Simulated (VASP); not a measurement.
## SrMg2ZnSb2 (a cell with a defect): single point with PBE

SrMg2ZnSb2 (a cell with a defect):

```
Mg Sb Sr Zn
1.0
     5.04069   -0.00496    0.00470
    -2.52464    4.32091   -0.00938
     0.00784   -0.01351    8.37973
Mg Sb Sr Zn
2 2 1 1
Direct
  0.35468 0.67675 0.63128
  0.66521 0.34467 0.36490
  0.33357 0.66431 0.26339
  0.66379 0.32389 0.74103
  0.99177 0.99925 0.99009
  0.87752 0.92920 0.43342
```

The cell was built by a generator and needn't be a form met in nature.

| Property | Result |
| --- | --- |
| Program | VASP 6.6.1 |
| Task | single point |
| Functional | PBE |
| Potentials or basis | VASP PAW PBE potentials, release 64 (Mg, Sb, Sr_sv, Zn) |
| Cutoff | 520 eV |
| k mesh | 4 × 4 × 2, shifted |
| Occupations | methfessel-paxton, width 0.1 eV |
| Spin | collinear spin, zero start |
| Starting moments | [0.0, 0.0, 0.0, 0.0, 0.0, 0.0] μB |

```
Pressure                                              : -2.1 GPa
Largest force                                         : 1.399 eV/Å
Band gap on the k mesh                                : 0.45 eV, indirect (least direct gap 0.51 eV)
Net moment                                            : 0.00 μB per cell
Valence electrons inside the program's atomic spheres : Mg 0.29, 0.32; Sb 2.47, 2.45; Sr 7.91; Zn 10.75
```

Forces on the atoms (eV/Å):
```
Mg  -0.382 -0.314  0.030
Mg  -0.021 -0.527  0.056
Sb  -0.627 -0.246 -0.366
Sb   0.026  0.142 -0.169
Sr   0.069 -0.004  0.019
Zn   0.934  0.949  0.430
```

Stress tensor (GPa, compression positive):
```
-1.27  0.21  0.43
 0.21 -1.17  0.41
 0.43  0.41 -3.78
```

Levels at points of the mesh, in eV from the valence-band top:
Spin up:
```csv
k point,band 14,band 15,band 16,band 17,band 18,band 19,band 20,band 21,band 22,band 23
"(0.12, 0.00, 0.25)",-1.98,-1.64,-1.27,-1.23,-0.07,0.45,1.22,1.40,1.82,2.21
```
Spin down:
| k point | band 14 | band 15 | band 16 | band 17 | band 18 | band 19 | band 20 | band 21 | band 22 | band 23 |
| --- | --- | --- | --- | --- | --- | --- | --- | --- | --- | --- |
| (0.12, 0.00, 0.25) | -1.98 | -1.64 | -1.27 | -1.23 | -0.07 | 0.45 | 1.22 | 1.40 | 1.82 | 2.21 |

It took 5.1 min on 1 thread of Intel(R) Xeon(R) Platinum 8259CL CPU @ 2.50GHz (Skylake/Cascade Lake), on a shared host, peak memory 0.48 GiB.

Caveat: spin-orbit coupling is left out, which moves the levels of the heavy elements.
